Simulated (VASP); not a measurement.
All values below come from PBEsol GGA with spin-orbit coupling, VASP's PBE PAW potentials (set 64) (plane waves; VASP 6.6.1).

A VASP calculation is set up with these files.

**KPOINTS_OPT**
```
k-points along high-symmetry lines
5
Line-mode
Reciprocal
  0.000000   0.000000   0.000000 ! GAMMA
 -0.000000   0.500000   0.000000 ! M

 -0.000000   0.500000   0.000000 ! M
 -0.333333   0.666667   0.000000 ! K

 -0.333333   0.666667   0.000000 ! K
  0.000000   0.000000   0.000000 ! GAMMA

  0.000000   0.000000   0.000000 ! GAMMA
  0.000000   0.000000   0.500000 ! A

  0.000000   0.000000   0.500000 ! A
 -0.000000   0.500000   0.500000 ! L

 -0.000000   0.500000   0.500000 ! L
 -0.333333   0.666667   0.500000 ! H

 -0.333333   0.666667   0.500000 ! H
  0.000000   0.000000   0.500000 ! A

 -0.000000   0.500000   0.500000 ! L
 -0.000000   0.500000   0.000000 ! M

 -0.333333   0.666667   0.500000 ! H
 -0.333333   0.666667   0.000000 ! K
```

### KPOINTS
```
Automatic
0
G
  9 9 5
```

File POSCAR:
```
InN
1
    1.7690571048    -3.0640968576    -0.0000000000
    1.7690571048     3.0640968576     0.0000000000
    0.0000000000     0.0000000000     5.7118804567
In N
2 2
Direct
  0.6666670000   0.3333330000   0.4998915258
  0.3333330000   0.6666670000   0.9998915258
  0.6666670000   0.3333330000   0.8791084742
  0.3333330000   0.6666670000   0.3791084742
```

INCAR:
```
SYSTEM = InN
PREC = Accurate; ENCUT = 520; LREAL = .False.
LASPH = .True.
EDIFF = 1E-6; NELM = 100; ALGO = Normal
LMAXMIX = 4
ISMEAR = 0; SIGMA = 0.05
GGA = PS; GGA_COMPAT = .False.
MAGMOM = 0 0 0 0 0 0 0 0 0 0 0 0
LSORBIT = .True.
LWAVE = .False.; LCHARG = .False.
```

POTCAR, in this order: In_d N (PBE.64 set). Program: vasp_ncl.

Estimate the energy per atom (σ→0), band gap (over mesh and band path).

```
Quantity                                                              Result
----------------------------------  ----------------------------------------
energy per atom (σ→0)                                         -5.806 eV/atom
band gap (over mesh and band path)  none (metal, semimetal or under 0.01 eV)
```

### OSZICAR
```
...
DAV:   9    -0.232259868758E+02    0.13528E-01   -0.53456E-02  8444   0.385E+00    0.688E-01
DAV:  10    -0.232243901180E+02    0.15968E-02   -0.59688E-03  7712   0.108E+00    0.310E-01
DAV:  11    -0.232238863892E+02    0.50373E-03   -0.76419E-03  9176   0.104E+00    0.136E-01
DAV:  12    -0.232239127901E+02   -0.26401E-04   -0.15901E-03  8108   0.506E-01    0.719E-02
DAV:  13    -0.232239173227E+02   -0.45326E-05   -0.81588E-05  6416   0.910E-02    0.195E-02
DAV:  14    -0.232239173672E+02   -0.44453E-07   -0.49090E-06  7316   0.203E-02
   1 F= -.23223917E+02 E0= -.23223821E+02  d E =-.193065E-03  mag=     0.0000    -0.0000     0.0000
       N       E                     dE             ncg
```

The compound is InN in the wurtzite structure. It was relaxed first.
